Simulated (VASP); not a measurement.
Data:

```
CELL_PARAMETERS angstrom
      0.00000     2.27315     2.31861
      2.31861     0.00000     2.31861
      2.31861     2.27315     0.00000
ATOMIC_POSITIONS crystal
  B  0.00000 0.00000 0.00000
  P  0.25000 0.25000 0.25000
```

The numbers are results of PBE GGA, VASP's PBE PAW potentials (set 64) (plane waves; VASP), not measurements. Settings: 600 eV cut-off, 10×10×10 Γ-centred mesh, Gaussian smearing of 0.050 eV, potentials B P.

**Question.** What does the run give for the energy per atom (σ→0), pressure?

**Answer.** 
```json
{
 "energy per atom (σ→0)": "-6.455 eV/atom",
 "pressure": "-5.95 GPa"
}
```

The absolute energy has meaning only against runs of the same code, potentials and settings.

The compound is BP in the zinc blende structure. This cell was strained or had an atom moved on purpose.
